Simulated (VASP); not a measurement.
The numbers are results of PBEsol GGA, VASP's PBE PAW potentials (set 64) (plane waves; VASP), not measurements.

Input for VASP

**KPOINTS**
```
Automatic mesh
0
Gamma
6 6 6
0 0 0
```

File POSCAR:
```
CsCdF3
4.474840
  0.9999999276   0.0000000000   0.0000000000
  0.0000000000   0.9999999276   0.0000000000
  0.0000000000   0.0000000000   0.9999999276
Cs Cd F
1 1 3
Cartesian
  0.0000000000   0.0000000000   0.0000000000
  0.4999999638   0.4999999638   0.4999999638
  0.0000000000   0.4999999638   0.4999999638
  0.4999999638   0.0000000000   0.4999999638
  0.4999999638   0.4999999638   0.0000000000
```

INCAR:
```
# general
SYSTEM   =  CsCdF3
PREC     =  Accurate
ENCUT    =  520   # plane-wave cut-off (eV)
LREAL    =  F   # projection in real space or not
LASPH    =  T

# electronic loop
EDIFF    =  1E-7
NELM     =  100   # most electronic steps
ALGO     =  Normal   # blocked Davidson
LMAXMIX  =  4   # l cut-off of mixed one-centre charges

# smearing
ISMEAR   =  -5

# functional
GGA      =  PS   # PBEsol

# ions
ISIF     =  2

# output
LWAVE    =  F
LCHARG   =  T
LORBIT   =  11   # lm-projected
NEDOS    =  601

# other
LEFG     =  T
```

POTCAR, in this order: Cs_sv Cd F (PBE.64 set). Program: vasp_std.

The run wrote:

### OUTCAR
```
 ion  position               nearest neighbor table
   1  0.000  0.000  0.000-
   2  0.500  0.500  0.500-   3 2.24   4 2.24   5 2.24   5 2.24   4 2.24   3 2.24
   3  0.000  0.500  0.500-   2 2.24   2 2.24
   4  0.500  0.000  0.500-   2 2.24   2 2.24
   5  0.500  0.500  0.000-   2 2.24   2 2.24
  LATTYP: Found a simple cubic cell.
 ALAT       =     4.4748396762
 Subroutine PRICEL returns:
 Original cell was already a primitive cell.
 Subroutine GETGRP returns: Found 48 space group operations
The static configuration has the point symmetry O_h .
The dynamic configuration has the point symmetry O_h .
 Subroutine INISYM returns: Found 48 space group operations
 Subroutine IBZKPT returns following result:
 Found     20 irreducible k-points:

 Following reciprocal coordinates:
            Coordinates               Weight
  0.000000  0.000000  0.000000      1.000000
  0.166667  0.000000  0.000000      6.000000
  0.333333  0.000000  0.000000      6.000000
  0.500000  0.000000  0.000000      3.000000
  0.166667  0.166667  0.000000     12.000000
  0.333333  0.166667  0.000000     24.000000
...
```

**OSZICAR**
```
       N       E                     dE             d eps       ncg     rms          rms(c)
DAV:   1     0.329195514385E+03    0.32920E+03   -0.23388E+04  1000   0.162E+03
DAV:   2    -0.347180082500E+01   -0.33267E+03   -0.32833E+03  1193   0.373E+02
DAV:   3    -0.225359004496E+02   -0.19064E+02   -0.19028E+02  1141   0.979E+01
DAV:   4    -0.226788026811E+02   -0.14290E+00   -0.14276E+00  1207   0.918E+00
DAV:   5    -0.226798900329E+02   -0.10874E-02   -0.10870E-02  1177   0.726E-01    0.118E+01
DAV:   6    -0.202325960529E+02    0.24473E+01   -0.10210E+01  1372   0.441E+01    0.874E+00
DAV:   7    -0.202681091467E+02   -0.35513E-01   -0.14017E+00  1023   0.895E+00    0.553E+00
DAV:   8    -0.202441521295E+02    0.23957E-01   -0.45548E-01  1124   0.582E+00    0.125E+00
DAV:   9    -0.202150431043E+02    0.29109E-01   -0.14348E-01  1060   0.322E+00    0.221E-01
DAV:  10    -0.202160117841E+02   -0.96868E-03   -0.11938E-02  1129   0.959E-01    0.144E-01
DAV:  11    -0.202161903027E+02   -0.17852E-03   -0.27076E-04  1123   0.216E-01    0.843E-02
DAV:  12    -0.202162246154E+02   -0.34313E-04   -0.43257E-04  1147   0.178E-01    0.945E-03
DAV:  13    -0.202162265029E+02   -0.18875E-05   -0.26805E-05  1087   0.420E-02    0.725E-03
DAV:  14    -0.202162257255E+02    0.77739E-06   -0.20243E-06  1195   0.114E-02    0.277E-03
DAV:  15    -0.202162256346E+02    0.90944E-07   -0.65502E-07  1162   0.735E-03
   1 F= -.20216226E+02 E0= -.20216226E+02  d E =0.000000E+00
```

**OUTCAR**
```
------------------------ aborting loop because EDIFF is reached ----------------------------------------
  FORCE on cell =-STRESS in cart. coord.  units (eV):
  Direction    XX          YY          ZZ          XY          YZ          ZX
  --------------------------------------------------------------------------------------
  Total       -0.0900023     -0.0900023     -0.0900023      0.0000000     -0.0000000      0.0000000
  in kB       -1.6092805     -1.6092805     -1.6092805      0.0000000     -0.0000000      0.0000000
  external PRESSURE =      -1.6092805 kB  Pullay stress =       0.0000000 kB
  volume of cell :       89.61
      direct lattice vectors                 reciprocal lattice vectors
     4.474839676  0.000000000  0.000000000     0.223471693  0.000000000  0.000000000
     0.000000000  4.474839676  0.000000000     0.000000000  0.223471693  0.000000000
     0.000000000  0.000000000  4.474839676     0.000000000  0.000000000  0.223471693
  FREE ENERGIE OF THE ION-ELECTRON SYSTEM (eV)
  ---------------------------------------------------
  free  energy   TOTEN  =       -20.2162256346 eV

  energy  without entropy=      -20.2162256346  energy(sigma->0) =      -20.21622563

 total charge

# of ion       s       p       d       tot
------------------------------------------
    1        1.844   4.703   0.030   6.577
    2        0.262   0.225   9.687  10.174
    3        1.733   4.322   0.000   6.055
    4        1.733   4.322   0.000   6.055
    5        1.733   4.322   0.000   6.055
--------------------------------------------------
tot          7.304  17.895   9.717  34.917
```
(Selected blocks of OUTCAR.)

**OUTCAR**
```
 val. band max:       -1.1050831844   @ k =   0.5000   0.5000   0.5000

 cond. band min:       2.0766382949   @ k =   0.0000   0.0000   0.0000


 Fermi energy:        -1.1006307031

 k-point     1 :       0.0000    0.0000    0.0000
  band No.  band energies     occupation
      1     -21.6152      2.00000
      2     -21.2594      2.00000
      3     -21.2594      2.00000
      4     -19.1290      2.00000
      5      -6.2655      2.00000
      6      -6.2655      2.00000
      7      -6.2655      2.00000
      8      -6.1184      2.00000
      9      -6.1184      2.00000
     10      -6.1184      2.00000
     11      -5.7329      2.00000
     12      -5.7329      2.00000
     13      -3.8743      2.00000
     14      -3.8743      2.00000
     15      -3.8743      2.00000
     16      -2.5994      2.00000
     17      -2.5994      2.00000
     18      -2.5994      2.00000
     19      -2.2432      2.00000
     20      -2.2432      2.00000
     21      -2.2432      2.00000
     22       2.0766      0.00000
     23       6.2873      0.00000
     24       6.2873      0.00000
     25       8.5992      0.00000

 k-point     2 :       0.1667    0.0000    0.0000
  band No.  band energies     occupation
      1     -21.5821      2.00000
      2     -21.2645      2.00000
      3     -21.2584      2.00000
      4     -19.1407      2.00000
      5      -6.4001      2.00000
      6      -6.3764      2.00000
      7      -6.3764      2.00000
      8      -6.1175      2.00000
      9      -6.0486      2.00000
     10      -5.9753      2.00000
     11      -5.9753      2.00000
     12      -5.7326      2.00000
     13      -3.9046      2.00000
     14      -3.9046      2.00000
     15      -3.5032      2.00000
     16      -2.6407      2.00000
     17      -2.5944      2.00000
     18      -2.5944      2.00000
     19      -2.4304      2.00000
     20      -2.2683      2.00000
     21      -2.2683      2.00000
     22       2.5689      0.00000
     23       6.4846      0.00000
...
```

Unless said otherwise, spin-orbit coupling is left out, though it shifts the bands of the heavy elements here.

The structure comes from a computed database's CsCdF3 entry (Pm-3m); how it stands against other phases isn't given here. It was relaxed first.
